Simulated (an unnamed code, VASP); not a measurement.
# Cross-check of B36HN35 (V_N-H) between VASP and the unnamed code

One calculation is typed for both programs; each brings its own data sets. How far apart do they land? Of the first pair: The structure shown is the end of the unnamed-code relaxation below.

Main program and level: unnamed code; plane waves, with VASP 6.6.1 beside it; PBEsol.

### Step 1. The structure

The cell holds 72 atoms: 36 B, 35 N and 1 H. Its edges and angles: a = 7.649 Å, b = 7.649 Å, c = 10.199 Å, α = 60.0°, β = 60.0°, γ = 60.0°. It derives from BN (BN (F-43m)). Nearest the centre at fractional (0.417, 0.417, 0.562): H72 at 0.44 Å, B19 at 1.69 Å, B31 at 1.72 Å, B23 at 1.73 Å, B20 at 1.74 Å, N62 at 2.52 Å, N52 at 2.52 Å, N65 at 2.52 Å. The cell carries charge +1.

Structure file:

```xyz
72
Lattice="0.0000 5.4087 5.4087 5.4087 0.0000 5.4087 7.2116 7.2116 0.0000" Properties=species:S:1:pos:R:3 pbc="T T T"
B     0.0074    5.4065    5.4116
B     1.8091    7.2082    5.4073
B     3.6122    3.6026    0.0203
B     5.4196   10.8187    5.4104
B     1.8208    5.4156    7.2040
B     3.6114    1.8044    1.8101
B     5.4091    3.6027    1.8098
B     7.2069    5.4053    1.8060
B     3.6210    5.4091    9.0183
B     5.4153    7.2071    9.0206
B     7.2059    3.6012    3.6066
B     9.0293    5.4157    3.6149
B     0.0165    1.8113    1.7953
B     1.8140    3.6018    1.8101
B     3.6123    5.3995    1.8098
B     5.4149    7.1973    1.8060
B     1.8316    1.8220    3.5979
B     3.5996    3.5900    3.6099
B     5.3370    5.3274    3.5311
B     7.3327    7.3231    3.5332
B     3.6161    1.7991    5.4147
B     5.4129    3.6031    5.4012
B     7.3242    5.3422    5.5192
B     9.0369    7.2129    5.4126
B     0.0100    3.6114    3.6096
B     1.8080    5.4057    3.6119
B     3.6108    7.1964    3.6066
B     5.4253    9.0197    3.6149
B     1.8087    3.6065    5.4147
B     3.6127    5.4033    5.4012
B     5.3518    7.3146    5.5192
B     7.2225    9.0273    5.4126
B     3.6162    3.6066    7.2189
B     5.4231    5.4135    7.2188
B     7.2211    7.2115    7.2295
B     9.0241    9.0145    7.2204
N     0.9113    0.9017    0.9084
N     2.7126    2.7030    0.9047
N     4.5139    4.5043    0.9034
N     6.3183    6.3087    0.9103
N     2.7179    0.9007    2.7072
N     4.5129    2.6985    2.7070
N     6.3088    4.4878    2.6929
N     8.1062    6.3110    2.7324
N     4.5174    0.9017    4.5154
N     6.3177    2.7052    4.5130
N     8.1069    4.5274    4.5077
N     9.9283    6.3130    4.5151
N     0.9103    2.7083    2.7072
N     2.7080    4.5033    2.7070
N     4.4974    6.2992    2.6929
N     6.3205    8.0967    2.7324
N     2.7101    2.7005    4.5160
N     4.4940    4.4844    4.5104
N     8.1256    8.1161    4.5139
N     4.5191    2.7038    6.3210
N     6.3173    4.5261    6.2997
N     8.1235    6.3183    6.3181
N     9.9283    8.1130    6.3226
N     0.9113    4.5078    4.5154
N     2.7148    6.3081    4.5130
N     4.5370    8.0973    4.5077
N     6.3226    9.9187    4.5151
N     2.7134    4.5095    6.3210
N     4.5357    6.3077    6.2997
N     6.3279    8.1139    6.3181
N     8.1226    9.9187    6.3226
N     4.5215    4.5119    8.1167
N     6.3213    6.3117    8.1207
N     8.1246    8.1150    8.1268
N     9.9267    9.9171    8.1270
H     6.0582    6.0486    4.2534
```

### Step 2. The unnamed code: relaxation, PBEsol

The unnamed code runs on its default PAW (the set named soft_2) files.

This run makes the geometry at which the two programs are then compared.

Input file input.yaml:

```yaml
crystal:
  lattice:
    - [0.0, 1.8028977, 1.8028977]
    - [1.8028977, 0.0, 1.8028977]
    - [1.8028977, 1.8028977, 0.0]
  atoms:
    - { symbol: B, position: [0.0, 0.0, 0.0] }
    - { symbol: "N", position: [0.25, 0.25, 0.25] }
  supercell: [3, 3, 4]
  defects:
    - { vacancy: 37 }
    - { interstitial: { symbol: H, position: [0.424066, 0.394467, 0.56805] } }
total_charge: 1
basis:
  ecutwfc: 420
  xc_grid: 2
hamiltonian:
  xc: pbesol
kpoints:
  mp_grid: { grid: [1, 1, 1], shift: [0.25, 0.25, 0.25] }
magnetization:
  spin_polarized: true
  initial_magnetization: 1
  spin_locking: { lock_magnetization: hard }
scf:
  occupations: { method: fixed }
  max_iter: 80
output:
  forces: true
  charged_corrections:
    epsilon: 4.63
    static_epsilon: 6.91
    defect_position: [0.416667, 0.416667, 0.5625]
relax:
  f_tol: 0.01
  max_steps: 80
  random_displacement: { amplitude: 0.08, seed: 9785 }
checkpoint:
  write: "../qp1_M1.relax.run"
  compress: false
  write_wavefunctions: true
  write_every: 100000
```

Launch:

```
$ dft run input.yaml --threads 2 --pin off --max-ram 3768MiB --backend cpu --events-out ev --progress --plain --runs-dir out
```

Numbers of over 12 decimals in the logs are rounded to 6 here.

Output:

```text
Engine: dft, x86_64-unknown-linux-gnu
Pseudopotentials: kind: paw
Pseudopotential: B, paw, valence charge 3, recommended cutoff 420 eV (normal), B.paw
Pseudopotential: N, paw, valence charge 5, recommended cutoff 420 eV (normal), N.paw
Pseudopotential: H, paw, valence charge 1, recommended cutoff 420 eV (normal), H.paw
Functional definition: PBEsol
  exchange = pbesol_x
  correlation = pbesol_c
Crystal: 72 atoms, lattice volume = 421.935 Å³
Basis set: ecut = 420 eV, 8255 PW (Γ), exchange–correlation on 108×108×144 points (8 copies of the dense FFT grid, shifted against one another)
Bands: 214, of which v1, the nominal top of the filled ones, is band 142 counted from 1 (141 counted from 0)
Symmetry: 1 space group operations
k-points: 1
Non-local potential: B, projectors of the file, l = 0: 2, l = 1: 2, l = 2: 1
Non-local potential: N, projectors of the file, l = 0: 2, l = 1: 2, l = 2: 1
Non-local potential: H, projectors of the file, l = 0: 2, l = 1: 1
PAW form: soft (Blöchl's): semilocal exchange-correlation on the pseudo side does not see the compensation charge
PAW frozen core: B, regenerated for the run's functional, and the local potential with it (the file was generated under x = pbe(κ = 0.804, μ = 0.219515), c = pbe(β = 0.066725))
PAW frozen core: N, regenerated for the run's functional, and the local potential with it (the file was generated under x = pbe(κ = 0.804, μ = 0.219515), c = pbe(β = 0.066725))
PAW one-centre angular grid: B, 110 points (default); XC on 64 Gauss nodes
PAW one-centre angular grid: N, 110 points (default); XC on 64 Gauss nodes
PAW one-centre angular grid: H, 110 points (default); XC on 64 Gauss nodes
Initial density: superposition of atomic densities (chi_scale 0.1, normalization cell, long waves kept (reshape's long-wave potential 0.20 eV rms))
Starting moments: Σ|m| = 1 μB on 72 of 72 sites
Initial wavefunctions: pseudopotential atomic-orbital guess
Functional: x = pbesol(κ = 0.804, μ = 0.123457), c = pbesol(β = 0.046)
SCF iter   1: F=—  HF=-18875.522493 eV  |F-HF|=—  |Δ(HF+E_count)|=         —  Δρ=7.41e-2 (↑7.31e-2 ↓7.41e-2)  dr2=7.52e1  dr2_m=1.16e-1  M=1.000 μB ∫|m|=1.002 μB  β_m=0.30  ethr=3.10e-3  ⟨swp⟩=5.0  Hψ=1462  notcnv=0  defer=140
preconditioner: auto → Resta (q_TF=auto, 2.553 Å⁻¹)  ε∞=3.9  [insulator: Δε(μ)=0.066 eV  Ē_g=17.826 eV  n_scr=120 (ndim 8)  ℏωp=30.4 eV  f_vac=0.000  ε∞_Penn≈3.9]
spin=Collinear: Resta preconditioning applied to the charge; magnetization (m = ρ↑ − ρ↓) channel mixes plain (no charge-response kernel on spin).
SCF iter   2: F=—  HF=-18859.025632 eV  |F-HF|=—  |Δ(HF+E_count)|=    1.65e1  Δρ=4.58e-2 (↑4.58e-2 ↓4.58e-2)  dr2=2.68e1  dr2_m=1.16e-1  M=1.000 μB ∫|m|=1.006 μB  β_m=0.50  ethr=3.10e-3  ⟨swp⟩=2.0  Hψ=724  notcnv=0  defer=140
SCF iter   3: F=—  HF=-18850.830276 eV  |F-HF|=—  |Δ(HF+E_count)|=    8.20e0  Δρ=2.13e-2 (↑2.13e-2 ↓1.46e-2)  dr2=4.11e0  dr2_m=2.09e-1  M=1.000 μB ∫|m|=1.070 μB  β_m=0.54  ethr=3.10e-3  ⟨swp⟩=2.5  Hψ=656  notcnv=0  defer=140
SCF iter   4: F=—  HF=-18850.128034 eV  |F-HF|=—  |Δ(HF+E_count)|=   7.02e-1  Δρ=9.53e-3 (↑9.53e-3 ↓5.92e-3)  dr2=7.94e-1  dr2_m=5.14e-2  M=1.000 μB ∫|m|=1.066 μB  β_m=0.55  ethr=1.45e-3  ⟨swp⟩=2.5  Hψ=452  notcnv=0  defer=141
SCF iter   5: F=—  HF=-18850.042018 eV  |F-HF|=—  |Δ(HF+E_count)|=   8.60e-2  Δρ=4.00e-3 (↑4.00e-3 ↓1.45e-3)  dr2=9.00e-2  dr2_m=1.41e-2  M=1.000 μB ∫|m|=1.041 μB  β_m=0.62  ethr=2.80e-4  ⟨swp⟩=2.5  Hψ=509  notcnv=0  defer=141
SCF iter   6: F=—  HF=-18850.050733 eV  |F-HF|=—  |Δ(HF+E_count)|=   8.71e-3  Δρ=1.56e-3 (↑1.56e-3 ↓7.72e-4)  dr2=1.81e-2  dr2_m=1.69e-3  M=1.000 μB ∫|m|=1.042 μB  β_m=0.66  ethr=3.18e-5  ⟨swp⟩=2.5  Hψ=405  notcnv=0  defer=141
SCF iter   7: F=—  HF=-18850.053520 eV  |F-HF|=—  |Δ(HF+E_count)|=   2.79e-3  Δρ=1.63e-3 (↑1.63e-3 ↓3.07e-4)  dr2=1.50e-2  dr2_m=2.55e-3  M=1.000 μB ∫|m|=1.043 μB  β_m=0.58  ethr=6.38e-6  ⟨swp⟩=2.0  Hψ=402  notcnv=0  defer=141
SCF iter   8: F=—  HF=-18850.053988 eV  |F-HF|=—  |Δ(HF+E_count)|=   4.68e-4  Δρ=1.62e-3 (↑1.62e-3 ↓1.81e-4)  dr2=1.50e-2  dr2_m=2.53e-3  M=1.000 μB ∫|m|=1.043 μB  β_m=0.79  ethr=5.30e-6  ⟨swp⟩=1.5  Hψ=294  notcnv=0  defer=140
SCF iter   9: F=—  HF=-18850.054015 eV  |F-HF|=—  |Δ(HF+E_count)|=   2.61e-5  Δρ=9.07e-4 (↑9.07e-4 ↓6.87e-5)  dr2=4.88e-3  dr2_m=7.90e-4  M=1.000 μB ∫|m|=1.043 μB  β_m=0.90  ethr=5.28e-6  ⟨swp⟩=2.0  Hψ=401  notcnv=0  defer=138
SCF iter  10: F=—  HF=-18850.053915 eV  |F-HF|=—  |Δ(HF+E_count)|=   9.94e-5  Δρ=1.37e-4 (↑1.37e-4 ↓1.90e-5)  dr2=1.16e-4  dr2_m=1.75e-5  M=1.000 μB ∫|m|=1.043 μB  β_m=0.86  ethr=1.72e-6  ⟨swp⟩=2.0  Hψ=401  notcnv=0  defer=137
SCF iter  11: F=—  HF=-18850.053652 eV  |F-HF|=—  |Δ(HF+E_count)|=   2.63e-4  Δρ=3.54e-5 (↑3.54e-5 ↓5.13e-6)  dr2=7.62e-6  dr2_m=1.19e-6  M=1.000 μB ∫|m|=1.043 μB  β_m=0.93  ethr=4.11e-8  ⟨swp⟩=2.5  Hψ=535  notcnv=0  defer=137
[...]
k-point 0 ↓: bands = [... 138 lower, 10.2132, 10.6553, 10.7648, 14.4814, 15.4134, 15.8115, 16.4638, 17.2212, ... 68 higher]
--- Relaxed structure (19 steps of the walk, 15 accepted, 0 SCFs on fresh bases) ---
  F+E_penalty+E_count = -18859.61512045 eV   max|allowed force component| = 9.619e-4 eV/Å
  atoms:
    - { symbol: B, position: [-0.000625422, 0.00115423, 0.000162603] }
    - { symbol: N, position: [0.083089, 0.084868, 0.062714] }
    - { symbol: B, position: [-0.0010125, 0.000763385, 0.250286] }
    - { symbol: N, position: [0.082749, 0.084523, 0.312754] }
    - { symbol: B, position: [0.000991732, 0.00276231, 0.498810] }
    - { symbol: N, position: [0.082623, 0.084401, 0.562621] }
    - { symbol: B, position: [-0.000731554, 0.00105023, 0.750732] }
    - { symbol: N, position: [0.083257, 0.085039, 0.812349] }
    - { symbol: B, position: [-0.00171821, 0.333655, 0.00225018] }
    - { symbol: N, position: [0.082281, 0.418250, 0.063189] }
    - { symbol: B, position: [0.000295053, 0.334374, 0.249993] }
    - { symbol: N, position: [0.082506, 0.417977, 0.312303] }
    - { symbol: B, position: [0.000312046, 0.334292, 0.499333] }
    - { symbol: N, position: [0.080609, 0.417282, 0.561850] }
    - { symbol: B, position: [0.00039952, 0.333506, 0.749229] }
    - { symbol: N, position: [0.086621, 0.418559, 0.810143] }
    - { symbol: B, position: [-0.00101605, 0.668386, 0.000821502] }
    - { symbol: N, position: [0.083168, 0.751682, 0.062653] }
    - { symbol: B, position: [-0.000459525, 0.668261, 0.249718] }
    - { symbol: N, position: [0.083237, 0.751154, 0.312689] }
    - { symbol: B, position: [0.000166317, 0.666647, 0.499234] }
    - { symbol: N, position: [0.085805, 0.747604, 0.563443] }
    - { symbol: B, position: [0.000119808, 0.668230, 0.750881] }
    - { symbol: N, position: [0.083175, 0.751602, 0.813018] }
    - { symbol: B, position: [0.331875, 6.196079769338336e-5, 0.00225057] }
    - { symbol: N, position: [0.416471, 0.084059, 0.063190] }
    - { symbol: B, position: [0.332599, 0.00206812, 0.249995] }
    - { symbol: N, position: [0.416202, 0.084281, 0.312303] }
    - { symbol: B, position: [0.332514, 0.00209088, 0.499332] }
    - { symbol: N, position: [0.415506, 0.082386, 0.561849] }
    - { symbol: B, position: [0.331725, 0.00218193, 0.749227] }
    - { symbol: N, position: [0.416778, 0.088406, 0.810140] }
    - { symbol: B, position: [0.331709, 0.333489, 0.00386234] }
    - { symbol: N, position: [0.416583, 0.418361, 0.062030] }
    - { symbol: B, position: [0.332827, 0.334602, 0.248195] }
    - { symbol: N, position: [0.416072, 0.417846, 0.309781] }
    - { symbol: B, position: [0.325544, 0.327320, 0.494572] }
    - { symbol: B, position: [0.325728, 0.327516, 0.771161] }
    - { symbol: N, position: [0.416393, 0.418176, 0.813120] }
    - { symbol: B, position: [0.332593, 0.668526, 3.1987725450821625e-5] }
    - { symbol: N, position: [0.416517, 0.752149, 0.062536] }
    - { symbol: B, position: [0.332006, 0.666610, 0.250629] }
    - { symbol: N, position: [0.416785, 0.747946, 0.315027] }
    - { symbol: B, position: [0.326997, 0.693423, 0.495542] }
    - { symbol: N, position: [0.417186, 0.750959, 0.563238] }
    - { symbol: B, position: [0.331735, 0.668985, 0.751376] }
    - { symbol: N, position: [0.416667, 0.752295, 0.812494] }
[...]
- { symbol: N, position: [0.749903, 0.084946, 0.062652] }
[...]
- { symbol: B, position: [0.666747, 0.334372, 3.1456921132211324e-5] }
    - { symbol: N, position: [0.750370, 0.418296, 0.062536] }
    - { symbol: B, position: [0.664837, 0.333781, 0.250627] }
    - { symbol: N, position: [0.746179, 0.418560, 0.315021] }
    - { symbol: B, position: [0.691667, 0.328767, 0.495532] }
    - { symbol: N, position: [0.749183, 0.418963, 0.563236] }
    - { symbol: B, position: [0.667202, 0.333517, 0.751375] }
    - { symbol: N, position: [0.750514, 0.418448, 0.812493] }
    - { symbol: B, position: [0.666448, 0.668227, 0.000279196] }
    - { symbol: N, position: [0.749450, 0.751228, 0.063557] }
    - { symbol: B, position: [0.666448, 0.668221, 0.250827] }
    - { symbol: N, position: [0.749818, 0.751594, 0.312855] }
    - { symbol: B, position: [0.667430, 0.669208, 0.499416] }
    - { symbol: N, position: [0.750384, 0.752160, 0.562485] }
    - { symbol: B, position: [0.666593, 0.668373, 0.750061] }
    - { symbol: N, position: [0.750396, 0.752177, 0.812366] }
    - { symbol: H, position: [0.392314, 0.394087, 0.544500] }
```

Elapsed: 6.2 min, on 2 threads of AMD EPYC 7R43 (Zen 3), shared host.

In the SCF lines HF is the Harris–Foulkes energy and dr2 the Hartree energy of the density residual, in eV; the loop may stop once dr2 is under the threshold and the program's other checks hold. Hψ counts applications of the Hamiltonian.

### Step 3. VASP: single point, PBEsol, pair 1

The same cell, functional and mesh now go to VASP, with its own data sets.

Lines of VASP's logs that name or quote its potential files are left out.

Input file INCAR:

```
SYSTEM = B36HN35
PREC = Accurate
ENCUT = 520
EDIFF = 1E-06
NELM = 200
ISMEAR = 0
SIGMA = 0.01
LREAL = Auto
ALGO = Normal
GGA = PS
NELECT = 283
NBANDS = 192
ISPIN = 2
MAGMOM = 0 0 0 0 0 0 0.01 0 0 0 0 0 0 0 0.01 0 0 0 0.06 0.04 -0 0 0.05 0 0 0 0 0 -0 0 0.05 0 0 0 0 0 0 0 0 -0 -0 -0 0.01 -0 -0 -0 -0 0 -0 -0 0.01 -0 0 0.01 0.01 -0 -0 0.01 -0 -0 -0 -0 0 -0 -0 0.01 -0 0 0 -0 0 0.05
LORBIT = 11
LWAVE = .FALSE.
LCHARG = .FALSE.
ISIF = 2
ISYM = 0
NUPDOWN = 1
LASPH = .TRUE.
GGA_COMPAT = .FALSE.
NCORE = 2
```

Input file POSCAR:

```
B36HN35
1.0
    0.0000000000      5.4086931000      5.4086931000
    5.4086931000      0.0000000000      5.4086931000
    7.2115908000      7.2115908000      0.0000000000
B N H
36 35 1
Direct
    0.9993780088      0.0011507993      0.0001626033
    0.9989890482      0.0007618387      0.2502860251
    0.0009906271      0.0027634176      0.4988101481
    0.9992729407      0.0010457312      0.7507323492
    0.9982854798      0.3336513010      0.0022503711
    0.0002951897      0.3343730488      0.2499937076
    0.0003150699      0.3342896773      0.4993323510
    0.0004043287      0.3335021528      0.7492280576
    0.9989874386      0.6683826431      0.0008212400
    0.9995423414      0.6682600115      0.2497180840
    0.0001685643      0.6666462219      0.4992328691
    0.0001238103      0.6682273644      0.7508802729
    0.3318785105      0.0000582704      0.0022503711
    0.3326002582      0.0020679802      0.2499937076
    0.3325168867      0.0020878604      0.4993323510
    0.3317293623      0.0021771193      0.7492280576
    0.3317128883      0.3334856789      0.0038623365
    0.3328284920      0.3346012826      0.2481949188
    0.3255456848      0.3273184754      0.4945723422
    0.3257354812      0.3275082717      0.7711610035
    0.3325959942      0.6685230768      0.0000317223
    0.3320068720      0.6666099931      0.2506279077
    0.3269955085      0.6934312026      0.4955367332
    0.3317397770      0.6689800398      0.7513751905
    0.6666098525      0.0007602291      0.0008212400
    0.6664872210      0.0013151320      0.2497180840
    0.6648734314      0.0019413548      0.4992328691
    0.6664545739      0.0018966009      0.7508802729
    0.6667502862      0.3343687847      0.0000317223
    0.6648372026      0.3337796625      0.2506279077
    0.6916584121      0.3287682991      0.4955367332
    0.6672072492      0.3335125675      0.7513751905
    0.6664514579      0.6682242484      0.0002791958
    0.6664480746      0.6682208651      0.2508270645
    0.6674329730      0.6692057635      0.4994157847
    0.6665964736      0.6683692641      0.7500608941
    0.0830924029      0.0848651934      0.0627139596
    0.0827495957      0.0845223863      0.3127540393
    0.0826259610      0.0843987515      0.5626210810
    0.0832616311      0.0850344216      0.8123489613
    0.0822837114      0.4182466562      0.0631895663
    0.0825067339      0.4179756893      0.3123032859
    0.0806112962      0.4172806641      0.5618494614
    0.0866270964      0.4185551428      0.8101419260
    0.0831706203      0.7516788658      0.0626528038
    0.0832390833      0.7511531964      0.3126879375
    0.0858050848      0.7476049421      0.5634418038
    0.0831790894      0.7515975524      0.8130173452
    0.4164738656      0.0840565020      0.0631895663
    0.4162028987      0.0842795245      0.3123032859
    0.4155078736      0.0823840868      0.5618494614
    0.4167823522      0.0883998870      0.8101419260
    0.4165857709      0.4183585615      0.0620303198
    0.4160723109      0.4178451014      0.3097811263
    0.4163983042      0.4181710947      0.8131201186
    0.4165203958      0.7521460557      0.0625359461
    0.4167862000      0.7479490360      0.3150239190
    0.4171878563      0.7509573235      0.5632370844
    0.4166710661      0.7522911634      0.8124936781
    0.7499060752      0.0849434109      0.0626528038
    0.7493804058      0.0850118738      0.3126879375
    0.7458321515      0.0875778753      0.5634418038
    0.7498247618      0.0849518800      0.8130173452
    0.7503732652      0.4182931863      0.0625359461
    0.7461762455      0.4185589905      0.3150239190
    0.7491845330      0.4189606468      0.5632370844
    0.7505183728      0.4184438566      0.8124936781
    0.7494525590      0.7512253496      0.0635565445
    0.7498197658      0.7515925563      0.3128554824
    0.7503855890      0.7521583795      0.5624849185
    0.7504001425      0.7521729330      0.8123658758
    0.3923139039      0.3940866944      0.5445000393
```

Input file KPOINTS:

```
Points of the shifted mesh
1
Reciprocal
 0.2500000000  0.2500000000  0.2500000000 1
```

PAW data sets: B, N and H (PBE family, release 64).

Launch:

```
$ mpirun -np 8 vasp_std
```

Output:

```text
[banner, memory and clock lines left out]
running    8 mpi-ranks, on    1 nodes
[...]
|                                                                             |
|               ----> ADVICE to this user running VASP <----                  |
|                                                                             |
|     You enforced a specific xc type in the INCAR file but a different       |
|     [... a line on the potential file left out ...]
|     I HOPE YOU KNOW WHAT YOU ARE DOING!                                     |
|                                                                             |

 LDA part: xc-table for (Slater+PW92), standard interpolation
 POSCAR, INCAR and KPOINTS ok, starting setup
[...]
entering main loop
       N       E                     dE             d eps       ncg     rms          rms(c)
DAV:   1     0.115276197061E+04    0.11528E+04   -0.15109E+05   768   0.145E+03
DAV:   2    -0.600037220304E+03   -0.17528E+04   -0.16844E+04   936   0.330E+02
DAV:   3    -0.688486217890E+03   -0.88449E+02   -0.87768E+02   952   0.746E+01
DAV:   4    -0.689716835837E+03   -0.12306E+01   -0.12271E+01   952   0.867E+00
DAV:   5    -0.689735586091E+03   -0.18750E-01   -0.18730E-01   936   0.989E-01BRMIX: very serious problems
 the old and the new charge density differ
 old charge density:   284.00000 new  283.00000
    0.395E+01
DAV:   6    -0.659402477220E+03    0.30333E+02   -0.87095E+01   888   0.192E+01    0.192E+01
DAV:   7    -0.656461124627E+03    0.29414E+01   -0.52546E+00   936   0.543E+00    0.112E+01
DAV:   8    -0.655757409205E+03    0.70372E+00   -0.15165E+00   864   0.275E+00    0.134E+00
DAV:   9    -0.655734889882E+03    0.22519E-01   -0.10034E-01   912   0.806E-01    0.618E-01
[...]
DAV:  14    -0.655734700265E+03   -0.70432E-05   -0.10923E-05   896   0.967E-03    0.116E-02
DAV:  15    -0.655734702669E+03   -0.24034E-05   -0.16533E-06   632   0.371E-03    0.474E-03
DAV:  16    -0.655734703208E+03   -0.53986E-06   -0.43852E-07   504   0.179E-03
   1 F= -.65573470E+03 E0= -.65573470E+03  d E =-.389921E-15  mag=     1.0000
```

Hardware: 8 MPI ranks of AMD EPYC 9R45 (Zen 5), shared host.

From OUTCAR (step 3):

```text
  FREE ENERGIE OF THE ION-ELECTRON SYSTEM (eV)
  ---------------------------------------------------
  free  energy   TOTEN  =      -655.7347032085 eV

  energy  without entropy=     -655.7347032085  energy(sigma->0) =     -655.73470321

 magnetization (x)
# of ion       s       p       d       tot
------------------------------------------
    1        0.000   0.000   0.000   0.000
    2       -0.000   0.001   0.000   0.001
    3        0.003   0.005   0.000   0.008
    4        0.000   0.001   0.000   0.001
    5        0.001   0.002   0.000   0.002
    6        0.001   0.002   0.000   0.003
    7        0.004   0.010   0.000   0.013
    8        0.000   0.000   0.000   0.000
    9        0.000   0.000   0.000   0.000
   10        0.000   0.000   0.000   0.000
   11       -0.000   0.000   0.000   0.000
   12        0.001   0.002   0.000   0.004
   13        0.001   0.002   0.000   0.002
[...]
--------------------------------------------------
tot          0.137   0.509   0.000   0.646

[... 1 further part left out ...]
```

The cell is charged against a uniform background.

The run ends at a pressure of -2.11 GPa, with forces up to 0.023 eV/Å.

(Continued in part 2 of 3.)

[Lines on the potential files, build, host, timing and source positions are cut from VASP's logs without a mark.]

[Logs are printed without paths, hosts, clocks, repeated set-up lines and the standing remarks that a program may print on its own settings, such as how far it seeks lower states.]

[Hosts, paths, dates, database ids (printed as entryN), source tags and the programs' standing remarks are cut or masked in the printed files.]

[VASP runs that did not converge can be left out without a line of their own.]
